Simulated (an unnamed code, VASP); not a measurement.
**One calculation of Rb2Pt, two programs**

```
Rb Pt
1.0
     5.20184    0.00000    0.00000
    -2.60092    4.50492    0.00000
     0.00000    0.00000    8.26041
Rb Pt
2 1
Cartesian
  2.6009 1.5016 6.8854
  0.0000 3.0033 1.3750
  0.0000 0.0000 0.0000
```

Alike in both runs: task relaxation of cell and atoms; functional PBE; k mesh 12 × 12 × 6; occupations gaussian, width 0.02 eV; no spin polarisation.

```csv
,VASP,unnamed code
version,VASP 6.6.1,unnamed code
potentials or method,"VASP PAW PBE potentials, release 64 (Rb_sv, Pt)","scalar-relativistic, plane waves, PAW"
plane-wave cutoff (eV),600,420
valence electrons in the cell,28,36
```

```csv
,VASP,unnamed code,unnamed code less VASP
"gap on the k mesh at the Fermi level, each at its own relaxed structure (eV)",0.56,0.64,+0.074
relaxed volume (Å³/atom),64.90,46.84,-18.063
relaxed cell length with the largest relative difference (Å),8.264,5.961,-2.3035
energy change over the relaxation (meV/atom),0,-7,-7.1
```

One of these differences is far larger than is usual between the two programs; its cause wasn't traced. The two sets of potentials don't hold the same shells in valence.

Caveats: spin-orbit coupling is left out, which moves the levels of the heavy elements. Expect the measured gap to be larger: semilocal functionals such as PBE lack the derivative discontinuity. A k mesh can miss the band edges.

Time and hardware:

- unnamed code: 6.0 min of wall time on 1 thread of an Arm Neoverse V1, started by `dft run input.yaml --threads 1 --pin off --max-ram 2048MiB --backend cpu --events-out ev --progress --plain --runs-dir out`.

Each time is that of a single run on a host shared with other jobs, which can slow it. The unnamed code's time covers its whole relaxation, of 15 steps. The unnamed code was a development build.
